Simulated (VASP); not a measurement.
All values below come from PBEsol GGA, VASP's PBE PAW potentials (set 64) (plane waves; VASP).

VASP input:

**KPOINTS**
```
k-points along high-symmetry lines
15
Line-mode
Reciprocal
  0.000000   0.000000   0.000000 ! GAMMA
  0.500000   0.000000   0.500000 ! X

  0.500000   0.000000   0.500000 ! X
  0.625000   0.250000   0.625000 ! U

  0.375000   0.375000   0.750000 ! K
  0.000000   0.000000   0.000000 ! GAMMA

  0.000000   0.000000   0.000000 ! GAMMA
  0.500000   0.500000   0.500000 ! L

  0.500000   0.500000   0.500000 ! L
  0.500000   0.250000   0.750000 ! W

  0.500000   0.250000   0.750000 ! W
  0.500000   0.000000   0.500000 ! X
```

**INCAR**
```
SYSTEM = YN
PREC = Accurate
ENCUT = 520
EDIFF = 1E-7
NELM = 100
ALGO = Normal
LREAL = .FALSE.
LASPH = .TRUE.
ISMEAR = 0
SIGMA = 0.05
GGA = PS
LMAXMIX = 4
LWAVE = .FALSE.
LCHARG = .FALSE.
LORBIT = 11
ICHARG = 11
```

**POSCAR**
```
YN
3.4331780
  0.0000000000   0.7071068148   0.7071068148
  0.7071068148   0.0000000000   0.7071068148
  0.7071068148   0.7071068148   0.0000000000
Y N
1 1
Cart
  0.0000000000   0.0000000000   0.0000000000
  0.7071068148   0.7071068148   0.7071068148
```

POTCAR, in this order: Y_sv N (PBE.64 set). Program: vasp_std. Read from the step before: CHGCAR.

What VASP printed:

### OSZICAR
```
       N       E                     dE             d eps       ncg     rms          rms(c)
DAV:   1     0.523353306882E+02    0.52335E+02   -0.88605E+03  2160   0.135E+03
DAV:   2    -0.132354422087E+02   -0.65571E+02   -0.60410E+02  2684   0.249E+02
DAV:   3    -0.166021834310E+02   -0.33667E+01   -0.32376E+01  3020   0.458E+01
DAV:   4    -0.167177241139E+02   -0.11554E+00   -0.11425E+00  2848   0.789E+00
DAV:   5    -0.167202445995E+02   -0.25205E-02   -0.25189E-02  2932   0.909E-01
DAV:   6    -0.167202740936E+02   -0.29494E-04   -0.29494E-04  2912   0.894E-02
DAV:   7    -0.167202746463E+02   -0.55272E-06   -0.55232E-06  2812   0.913E-03
DAV:   8    -0.167202746669E+02   -0.20535E-07   -0.20576E-07  1888   0.117E-03
   1 F= -.16720275E+02 E0= -.16719175E+02  d E =-.220025E-02
```

OUTCAR:
```
 val. band max:        4.1314826482   @ k =   0.0000   0.0000   0.0000

 cond. band min:       4.2013536067   @ k =   0.5000   0.0000   0.5000



 k-point     1 :       0.0000    0.0000    0.0000
  band No.  band energies     occupation
      1     -36.4725      2.00000
      2     -16.1222      2.00000
      3     -16.1222      2.00000
      4     -16.1222      2.00000
      5      -8.7878      2.00000
      6       4.1315      1.81343
      7       4.1315      1.81343
      8       4.1315      1.81342
      9       7.2555      0.00000
     10       7.2555      0.00000
     11       7.2555      0.00000
     12       8.3953      0.00000

 k-point     2 :       0.0357    0.0000    0.0357
  band No.  band energies     occupation
      1     -36.4703      2.00000
      2     -16.1408      2.00000
      3     -16.1267      2.00000
      4     -16.1267      2.00000
      5      -8.7545      2.00000
      6       3.9421      2.00000
      7       4.0998      1.97338
      8       4.0998      1.97338
      9       7.1894      0.00000
     10       7.3435      0.00000
     11       7.3435      0.00000
     12       8.4885      0.00000

 k-point     3 :       0.0714    0.0000    0.0714
  band No.  band energies     occupation
      1     -36.4638      2.00000
      2     -16.1941      2.00000
      3     -16.1402      2.00000
      4     -16.1402      2.00000
      5      -8.6600      2.00000
      6       3.4778      2.00000
      7       4.0172      1.99999
      8       4.0172      1.99999
      9       7.0041      0.00000
     10       7.5933      0.00000
     11       7.5933      0.00000
     12       8.6589      0.00000

 k-point     4 :       0.1071    0.0000    0.1071
  band No.  band energies     occupation
      1     -36.4533      2.00000
      2     -16.2757      2.00000
      3     -16.1618      2.00000
      4     -16.1618      2.00000
      5      -8.5196      2.00000
      6       2.9131      2.00000
      7       3.9109      2.00000
...
```

The density is held fixed in this step, so its total energy and stress have no physical meaning.

The structure was generated: YN was put into the rock salt type (Fm-3m), which need not be its known phase. It was relaxed first, which changed the volume by -36 %.
